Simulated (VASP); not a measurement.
## Sb2O3 (Valentinite): structure and properties in VASP

What structure does Sb2O3 (Valentinite) take at this level, and what are its properties? The steps: full relaxation (LDA), second relaxation, density, ELF and potential (LDA), band structure (LDA), total and projected DOS (LDA) and core-level energies (LDA). The start is a cell from a database of measured crystal structures.

Main program and level: VASP 6.6.1; LDA; plane waves and PAW (Sb, O).

### 1. The starting structure

Before any relaxation, the start is as follows. It takes space group Pccn (No. 56, orthorhombic). Conventional cell: a = 4.900 Å, b = 12.449 Å, c = 5.410 Å, α = 90.00°, β = 90.00°, γ = 90.00°. Nearest to Sb lie 4 O at 1.98 to 2.51 Å. Nearest to O lie 2 Sb at 2.02 Å. Nearest to O lie 3 Sb at 1.98 to 2.51 Å. Farther neighbours and most contacts between anions are not listed.

### 2. Full relaxation (LDA)

Properties are meant for the cell that this level of theory prefers, so cell and atoms are relaxed first (ISIF = 3) until forces and stress are small; EDIFFG sets the threshold. LDA, the lowest rung, knows the local density alone.

INCAR reads:

```
SYSTEM = Sb2O3
PREC = Accurate
ENCUT = 520
EDIFF = 1E-06
NELM = 100
ISMEAR = 0
SIGMA = 0.05
LREAL = .FALSE.
ALGO = Normal
GGA = CA
NBANDS = 76
LORBIT = 11
LWAVE = .FALSE.
LCHARG = .FALSE.
KPAR = 4
NCORE = 2
IBRION = 2
NSW = 60
ISIF = 3
EDIFFG = -0.01
```

POSCAR reads:

```
Sb2O3
1.0
    4.8996000000      0.0000000000      0.0000000000
    0.0000000000     12.4490000000      0.0000000000
    0.0000000000      0.0000000000      5.4103000000
Sb O
8 12
Direct
    0.0406400000      0.1275300000      0.1778400000
    0.4593600000      0.3724700000      0.1778400000
    0.5406400000      0.8724700000      0.3221600000
    0.9593600000      0.6275300000      0.3221600000
    0.9593600000      0.8724700000      0.8221600000
    0.5406400000      0.6275300000      0.8221600000
    0.4593600000      0.1275300000      0.6778400000
    0.0406400000      0.3724700000      0.6778400000
    0.2500000000      0.2500000000      0.0209000000
    0.7500000000      0.7500000000      0.4791000000
    0.7500000000      0.7500000000      0.9791000000
    0.2500000000      0.2500000000      0.5209000000
    0.1508600000      0.0586800000      0.8546500000
    0.3491400000      0.4413200000      0.8546500000
    0.6508600000      0.9413200000      0.6453500000
    0.8491400000      0.5586800000      0.6453500000
    0.8491400000      0.9413200000      0.1453500000
    0.6508600000      0.5586800000      0.1453500000
    0.3491400000      0.0586800000      0.3546500000
    0.1508600000      0.4413200000      0.3546500000
```

KPOINTS reads:

```
Automatic mesh
0
Gamma
4 2 4
0 0 0
```

The projector-augmented-wave data sets are Sb and O (LDA family, release 64).

Run with:

```sh
mpirun -np 8 vasp_std
```

Log:

```text
[banner, memory and clock lines left out]
running    8 mpi-ranks, on    1 nodes
 distrk:  each k-point on    2 cores,    4 groups
 distr:  one band on    2 cores,    1 groups

 POSCAR found type information on POSCAR SbO
 POSCAR found :  2 types and      20 ions
|                                                                             |
|               ----> ADVICE to this user running VASP <----                  |
|                                                                             |
|     You have a (more or less) 'large supercell' and for larger cells it     |
|     might be more efficient to use real-space projection operators.         |
|     Therefore, try LREAL= Auto in the INCAR file.                           |
|     Mind: For very accurate calculation, you might also keep the            |
|     reciprocal projection scheme (i.e. LREAL=.FALSE.).                      |
|                                                                             |

 LDA part: xc-table for (Slater(with rela. corr.)+CA(PZ))
 , standard interpolation
 POSCAR, INCAR and KPOINTS ok, starting setup
 FFT: planning ... GRIDC
 FFT: planning ... GRID_SOFT
 FFT: planning ... GRID
 WAVECAR not read
 entering main loop
       N       E                     dE             d eps       ncg     rms          rms(c)
DAV:   1     0.970409738119E+03    0.97041E+03   -0.48099E+04  2736   0.131E+03
DAV:   2    -0.315533389656E+02   -0.10020E+04   -0.95091E+03  3568   0.282E+02
DAV:   3    -0.152925909536E+03   -0.12137E+03   -0.11962E+03  3080   0.119E+02
DAV:   4    -0.156077408795E+03   -0.31515E+01   -0.31303E+01  3384   0.198E+01
DAV:   5    -0.156170624375E+03   -0.93216E-01   -0.93041E-01  3420   0.324E+00    0.304E+01
DAV:   6    -0.134723228674E+03    0.21447E+02   -0.10318E+02  2908   0.385E+01    0.172E+01
DAV:   7    -0.134452100737E+03    0.27113E+00   -0.88327E+00  3064   0.102E+01    0.587E+00
DAV:   8    -0.134187408495E+03    0.26469E+00   -0.80960E-01  3248   0.350E+00    0.254E+00
DAV:   9    -0.134085095196E+03    0.10231E+00   -0.10665E-01  3264   0.152E+00    0.617E-01
DAV:  10    -0.134084567496E+03    0.52770E-03   -0.13764E-02  3336   0.499E-01    0.233E-01
DAV:  11    -0.134085150993E+03   -0.58350E-03   -0.51273E-03  3248   0.267E-01    0.157E-01
DAV:  12    -0.134084821644E+03    0.32935E-03   -0.85757E-04  3488   0.154E-01    0.474E-02
DAV:  13    -0.134084811005E+03    0.10639E-04   -0.38019E-04  3056   0.685E-02    0.273E-02
DAV:  14    -0.134084811489E+03   -0.48453E-06   -0.38866E-05  3304   0.243E-02    0.205E-02
DAV:  15    -0.134084810013E+03    0.14764E-05   -0.13917E-05  3152   0.144E-02    0.549E-03
DAV:  16    -0.134084809866E+03    0.14668E-06   -0.12075E-06  1696   0.488E-03
   1 F= -.13408481E+03 E0= -.13408481E+03  d E =-.134085E+03
 curvature:   0.00 expect dE= 0.000E+00 dE for cont linesearch  0.000E+00
 trial: gam= 0.00000 g(F)=  0.790E-01 g(S)=  0.382E-01 ort = 0.000E+00 (trialstep = 0.100E+01)
 search vector abs. value=  0.117E+00
 bond charge predicted
       N       E                     dE             d eps       ncg     rms          rms(c)
DAV:   1    -0.134273694132E+03   -0.18888E+00   -0.16321E+01  2736   0.168E+01    0.268E+00
DAV:   2    -0.134193734137E+03    0.79960E-01   -0.77843E-01  3152   0.356E+00    0.792E-01
DAV:   3    -0.134183737971E+03    0.99962E-02   -0.42672E-02  3184   0.823E-01    0.391E-01
DAV:   4    -0.134179199053E+03    0.45389E-02   -0.10466E-02  3312   0.420E-01    0.180E-01
DAV:   5    -0.134178454645E+03    0.74441E-03   -0.21362E-03  3336   0.215E-01    0.679E-02
DAV:   6    -0.134178473947E+03   -0.19303E-04   -0.36174E-04  3112   0.710E-02    0.528E-02
DAV:   7    -0.134178466714E+03    0.72337E-05   -0.51257E-05  3296   0.367E-02    0.350E-02
DAV:   8    -0.134178461810E+03    0.49041E-05   -0.14710E-05  3248   0.201E-02    0.152E-02
DAV:   9    -0.134178459049E+03    0.27607E-05   -0.15955E-05  3192   0.178E-02    0.585E-03
DAV:  10    -0.134178459086E+03   -0.36992E-07   -0.33188E-06  2208   0.694E-03
   2 F= -.13417846E+03 E0= -.13417846E+03  d E =-.936492E-01
[... from here on, the cycles between the ionic steps are left out ...]
   3 F= -.13422770E+03 E0= -.13422770E+03  d E =-.142891E+00
   4 F= -.13427643E+03 E0= -.13427643E+03  d E =-.487309E-01
   5 F= -.13431059E+03 E0= -.13431059E+03  d E =-.828881E-01
   6 F= -.13432875E+03 E0= -.13432875E+03  d E =-.181625E-01
   7 F= -.13432939E+03 E0= -.13432939E+03  d E =-.188003E-01
   8 F= -.13433609E+03 E0= -.13433609E+03  d E =-.670340E-02
   9 F= -.13433912E+03 E0= -.13433912E+03  d E =-.972601E-02
  10 F= -.13434236E+03 E0= -.13434236E+03  d E =-.324164E-02
  11 F= -.13434244E+03 E0= -.13434244E+03  d E =-.332111E-02
  12 F= -.13434451E+03 E0= -.13434451E+03  d E =-.207001E-02
  13 F= -.13434569E+03 E0= -.13434569E+03  d E =-.325353E-02
  14 F= -.13434583E+03 E0= -.13434583E+03  d E =-.339415E-02
  15 F= -.13434725E+03 E0= -.13434725E+03  d E =-.142106E-02
  16 F= -.13434798E+03 E0= -.13434798E+03  d E =-.214994E-02
  17 F= -.13434818E+03 E0= -.13434818E+03  d E =-.235133E-02
  18 F= -.13434952E+03 E0= -.13434952E+03  d E =-.133581E-02
  19 F= -.13435017E+03 E0= -.13435017E+03  d E =-.198591E-02
  20 F= -.13435027E+03 E0= -.13435027E+03  d E =-.208785E-02
  21 F= -.13435153E+03 E0= -.13435153E+03  d E =-.126006E-02
  22 F= -.13435312E+03 E0= -.13435312E+03  d E =-.284942E-02
  23 F= -.13435340E+03 E0= -.13435340E+03  d E =-.277897E-03
  24 F= -.13435340E+03 E0= -.13435340E+03  d E =-.281687E-03
  25 F= -.13435354E+03 E0= -.13435354E+03  d E =-.143850E-03
  26 F= -.13435360E+03 E0= -.13435360E+03  d E =-.198336E-03
  27 F= -.13435373E+03 E0= -.13435373E+03  d E =-.128145E-03
  28 F= -.13435393E+03 E0= -.13435393E+03  d E =-.329742E-03
  29 F= -.13435393E+03 E0= -.13435393E+03  d E =-.333464E-03
  30 F= -.13435401E+03 E0= -.13435401E+03  d E =-.728353E-04
  31 F= -.13435403E+03 E0= -.13435403E+03  d E =-.974645E-04
  32 F= -.13435405E+03 E0= -.13435405E+03  d E =-.112776E-03
  33 F= -.13435409E+03 E0= -.13435409E+03  d E =-.452614E-04
 ZBRENT: can't locate minimum, use default step
 trial-energy change:   -0.000045  1 .order   -0.000045   -0.000050   -0.000039
 step:   0.9734(harm=  1.1074)  dis= 0.00160  next Energy=  -134.354160 (dE=-0.114E-03)
 bond charge predicted
       N       E                     dE             d eps       ncg     rms          rms(c)
DAV:   1    -0.134353894614E+03    0.19598E-03   -0.13960E-01  2736   0.152E+00    0.790E-02
DAV:   2    -0.134354178756E+03   -0.28414E-03   -0.35699E-03  3204   0.223E-01    0.374E-02
DAV:   3    -0.134354159135E+03    0.19621E-04   -0.48057E-05  3352   0.299E-02    0.242E-02
DAV:   4    -0.134354148359E+03    0.10775E-04   -0.24027E-05  3092   0.237E-02    0.511E-03
DAV:   5    -0.134354148656E+03   -0.29695E-06   -0.69012E-06  2896   0.104E-02
  34 F= -.13435415E+03 E0= -.13435415E+03  d E =-.103273E-03
 curvature:  -3.39 expect dE=-0.390E-03 dE for cont linesearch -0.382E-09
 trial: gam= 0.36022 g(F)=  0.500E-04 g(S)=  0.648E-04 ort =-0.382E-06 (trialstep = 0.389E+00)
 search vector abs. value=  0.283E-03
 reached required accuracy - stopping structural energy minimisation
```

It took 20 min on 8 MPI ranks of Intel Xeon Platinum 8259CL at 2.50GHz (Skylake/Cascade Lake), shared host; peak memory 2.8 GiB; 2.4 h of CPU time.

Lines that name or quote the potential files are left out of all logs, and their timing lines are given in words.

OUTCAR, selected parts (step 2):

```text
ion  position               nearest neighbor table
   1  0.041  0.128  0.178-  19 1.98  13 2.02   9 2.02  17 2.51  12 2.61   7 3.40   7 3.40   2 3.68
                             5 3.73
   2  0.459  0.372  0.178-  20 1.98  14 2.02   9 2.02  18 2.51  12 2.61   8 3.40   8 3.40   1 3.68
                             6 3.73
   3  0.541  0.872  0.322-  17 1.98  15 2.02  10 2.02  19 2.51  11 2.61   5 3.40   5 3.40   4 3.68
                             7 3.73
   4  0.959  0.628  0.322-  18 1.98  16 2.02  10 2.02  20 2.51  11 2.61   6 3.40   6 3.40   3 3.68
                             8 3.73
   5  0.959  0.872  0.822-  15 1.98  17 2.02  11 2.02  13 2.51  10 2.61   3 3.40   3 3.40   6 3.68
                             1 3.73
   6  0.541  0.628  0.822-  16 1.98  18 2.02  11 2.02  14 2.51  10 2.61   4 3.40   4 3.40   5 3.68
                             2 3.73
   7  0.459  0.128  0.678-  13 1.98  19 2.02  12 2.02  15 2.51   9 2.61   1 3.40   1 3.40   8 3.68
                             3 3.73
   8  0.041  0.372  0.678-  14 1.98  20 2.02  12 2.02  16 2.51   9 2.61   2 3.40   2 3.40   7 3.68
                             4 3.73
   9  0.250  0.250  0.021-   1 2.02   2 2.02   7 2.61   8 2.61
  10  0.750  0.750  0.479-   3 2.02   4 2.02   5 2.61   6 2.61
  11  0.750  0.750  0.979-   5 2.02   6 2.02   3 2.61   4 2.61
  12  0.250  0.250  0.521-   7 2.02   8 2.02   1 2.61   2 2.61
  13  0.151  0.059  0.855-   7 1.98   1 2.02   5 2.51
  14  0.349  0.441  0.855-   8 1.98   2 2.02   6 2.51
  15  0.651  0.941  0.645-   5 1.98   3 2.02   7 2.51
  16  0.849  0.559  0.645-   6 1.98   4 2.02   8 2.51
  17  0.849  0.941  0.145-   3 1.98   5 2.02   1 2.51
  18  0.651  0.559  0.145-   4 1.98   6 2.02   2 2.51
  19  0.349  0.059  0.355-   1 1.98   7 2.02   3 2.51
  20  0.151  0.441  0.355-   2 1.98   8 2.02   4 2.51

  LATTYP: Found a simple orthorhombic cell.
 ALAT       =     4.8996000000
 B/A-ratio  =     1.1042329986
 C/A-ratio  =     2.5408196587

 Subroutine GETGRP returns: Found  8 space group operations
 (whereof  2 operations were pure point group operations)

The static configuration has the point symmetry S_2 .
 The point group associated with its full space group is D_2h.

 Found     18 irreducible k-points:

   k-points           NKPTS =     18   k-points in BZ     NKDIM =     18   number of bands    NBANDS=     76

   dimension x,y,z NGX =    36 NGY =   96 NGZ =   40
   dimension x,y,z NGXF=    72 NGYF=  192 NGZF=   80

   ENCUT  =  520.0 eV  38.22 Ry    6.18 a.u.   9.11 23.15 10.06*2*pi/ulx,y,z

   NELECT =     112.0000    total number of electrons

 k-points in reciprocal lattice and weights: Automatic mesh
   0.00000000  0.00000000  0.00000000       0.031
   0.25000000  0.00000000  0.00000000       0.062
   0.50000000  0.00000000  0.00000000       0.031
   0.00000000  0.50000000  0.00000000       0.031
   0.25000000  0.50000000  0.00000000       0.062
   0.50000000  0.50000000  0.00000000       0.031
   0.00000000  0.00000000  0.25000000       0.062
   0.25000000  0.00000000  0.25000000       0.125
   0.50000000  0.00000000  0.25000000       0.062
[...]
0.25000000  0.50000000  0.50000000       0.062
   0.50000000  0.50000000  0.50000000       0.031

 average (electrostatic) potential at core
       1 -87.4725       2 -87.4725       3 -87.4725       4 -87.4725       5 -87.4725
       6 -87.4725       7 -87.4725       8 -87.4725       9 -69.7723      10 -69.7723
      11 -69.7723      12 -69.7723      13 -69.9663      14 -69.9663      15 -69.9663
      16 -69.9663      17 -69.9663      18 -69.9663      19 -69.9663      20 -69.9663

 E-fermi :   6.2711

 k-point     1 :       0.0000    0.0000    0.0000
  band No.  band energies     occupation
    ...
     52       4.5734      2.00000
     53       4.7003      2.00000
     54       5.2633      2.00000
     55       5.7776      2.00000
     56       6.0262      2.00000
     57       7.5797      0.00000
     58       8.0640      0.00000
     59       8.1723      0.00000
     60       9.0230      0.00000
     61       9.2969      0.00000
    ...

 k-point     2 :       0.2500    0.0000    0.0000
  band No.  band energies     occupation
    ...
     52       4.6263      2.00000
     53       4.7916      2.00000
     54       5.3001      2.00000
     55       5.6466      2.00000
     56       5.6833      2.00000
     57       8.3526      0.00000
     58       8.5338      0.00000
     59       8.7124      0.00000
     60       8.7806      0.00000
     61       9.5254      0.00000
    ...

 k-point     3 :       0.5000    0.0000    0.0000
  band No.  band energies     occupation
    ...
     52       4.7198      2.00000
     53       5.0493      2.00000
     54       5.0493      2.00000
     55       5.1669      2.00000
     56       5.1669      2.00000
     57       9.0052      0.00000
     58       9.0052      0.00000
     59       9.1423      0.00000
     60       9.1423      0.00000
     61       9.8122      0.00000
    ...

  Total        0.0546008      0.0248715      0.1524907      0.0000000      0.0000000      0.0000000
  in kB        0.2848187      0.1297393      0.7954496      0.0000000      0.0000000      0.0000000
  external PRESSURE =       0.4033358 kB  Pullay stress =       0.0000000 kB

  energy-cutoff  :      520.00
  volume of cell :      307.14
      direct lattice vectors                 reciprocal lattice vectors
     4.781983364  0.000000000  0.000000000     0.209118252  0.000000000  0.000000000
     0.000000000 12.087955644  0.000000000     0.000000000  0.082726975  0.000000000
    -0.000000000  0.000000000  5.313495336    -0.000000000  0.000000000  0.188200033

 POSITION                                       TOTAL-FORCE (eV/Angst)
 -----------------------------------------------------------------------------------
      0.13821      1.54046      0.95573        -0.002834     -0.007442      0.000744
      2.25278      4.50352      0.95573         0.002834      0.007442      0.000744
      2.52920     10.54749      1.70102        -0.002834      0.007442     -0.000744
      4.64378      7.58444      1.70102         0.002834     -0.007442     -0.000744
      4.64378     10.54749      4.35777         0.002834      0.007442     -0.000744
      2.52920      7.58444      4.35777        -0.002834     -0.007442     -0.000744
      2.25278      1.54046      3.61248         0.002834     -0.007442      0.000744
      0.13821      4.50352      3.61248        -0.002834      0.007442      0.000744
      1.19550      3.02199      5.30838         0.000000     -0.000000      0.001635
      3.58649      9.06597      2.66186         0.000000     -0.000000     -0.001635
      3.58649      9.06597      0.00512         0.000000     -0.000000     -0.001635
      1.19550      3.02199      2.65163         0.000000     -0.000000      0.001635
      0.68834      0.67132      4.50224        -0.001042      0.006515     -0.004564
      1.70265      5.37266      4.50224         0.001042     -0.006515     -0.004564
      3.07933     11.41664      3.46800        -0.001042     -0.006515      0.004564
      4.09364      6.71530      3.46800         0.001042      0.006515      0.004564
      4.09364     11.41664      0.81126         0.001042     -0.006515      0.004564
      3.07933      6.71530      0.81126        -0.001042      0.006515      0.004564
      1.70265      0.67132      1.84549         0.001042      0.006515     -0.004564
      0.68834      5.37266      1.84549        -0.001042     -0.006515     -0.004564
 -----------------------------------------------------------------------------------
    total drift:                                0.000000      0.000000     -0.000000

  FREE ENERGIE OF THE ION-ELECTRON SYSTEM (eV)
  ---------------------------------------------------
  free  energy   TOTEN  =      -134.3541486563 eV

  energy  without entropy=     -134.3541486563  energy(sigma->0) =     -134.35414866

 reached required accuracy - stopping structural energy minimisation

 total charge
# of ion       s       p       d       tot
------------------------------------------
    1        1.233   0.929   0.134   2.296
    2        1.233   0.929   0.134   2.296
    3        1.233   0.929   0.134   2.296
    4        1.233   0.929   0.134   2.296
    5        1.233   0.929   0.134   2.296
    6        1.233   0.929   0.134   2.296
    7        1.233   0.929   0.134   2.296
    8        1.233   0.929   0.134   2.296
    9        1.568   3.452   0.000   5.019
   10        1.568   3.452   0.000   5.019
   11        1.568   3.452   0.000   5.019
   12        1.568   3.452   0.000   5.019
   13        1.564   3.453   0.000   5.018
   14        1.564   3.453   0.000   5.018
   15        1.564   3.453   0.000   5.018
   16        1.564   3.453   0.000   5.018
   17        1.564   3.453   0.000   5.018
   18        1.564   3.453   0.000   5.018
   19        1.564   3.453   0.000   5.018
   20        1.564   3.453   0.000   5.018
--------------------------------------------------
tot         28.649  48.864   1.076  78.588

[... 3 further parts left out ...]
```

CONTCAR:

```
Sb2O3
   1.00000000000000
     4.7819833639212366    0.0000000000000000    0.0000000000000000
     0.0000000000000000   12.0879556440044826    0.0000000000000000
    -0.0000000000000000    0.0000000000000000    5.3134953359610133
  Sb              O
     8    12
Direct
     0.0289015802457672    0.1274377817410369    0.1798682476294486
     0.4710984197542329    0.3725622182589632    0.1798682476294486
     0.5289015802457671    0.8725622182589630    0.3201317523705513
     0.9710984197542329    0.6274377817410370    0.3201317523705513
     0.9710984197542329    0.8725622182589630    0.8201317523705514
     0.5289015802457671    0.6274377817410370    0.8201317523705514
     0.4710984197542329    0.1274377817410369    0.6798682476294486
     0.0289015802457672    0.3725622182589632    0.6798682476294486
     0.2500000000000000    0.2500000000000000    0.9990371949490211
     0.7500000000000000    0.7500000000000000    0.5009628050509790
     0.7500000000000000    0.7500000000000000    0.0009628050509788
     0.2500000000000000    0.2500000000000000    0.4990371949490212
     0.1439451238129950    0.0555362400904194    0.8473217565920759
     0.3560548761870048    0.4444637599095806    0.8473217565920759
     0.6439451238129951    0.9444637599095808    0.6526782434079241
     0.8560548761870049    0.5555362400904192    0.6526782434079241
     0.8560548761870049    0.9444637599095808    0.1526782434079242
     0.6439451238129951    0.5555362400904192    0.1526782434079242
     0.3560548761870048    0.0555362400904194    0.3473217565920757
     0.1439451238129950    0.4444637599095806    0.3473217565920757
```

The gap is read on the k-mesh alone, so it is an upper bound where the band edges lie off the mesh. The run keeps the 8 symmetry operations of its start, so it cannot find a distortion of lower symmetry.

(Continued in part 2 of 4.)

[Lines on the potential files, build, host, timing and source positions are cut from VASP's logs without a mark.]

[Logs are printed without paths, hosts, clocks, repeated set-up lines and the standing remarks that a program may print on its own settings, such as how far it seeks lower states.]

[Hosts, paths, dates, database ids (printed as entryN), source tags and the programs' standing remarks are cut or masked in the printed files.]

[A measured line is paired with the nearest computed mode of its activity, which favours agreement.]

[In band tables of VASP the shares of atoms and orbitals are scaled to a sum of 1 inside the atoms' spheres.]
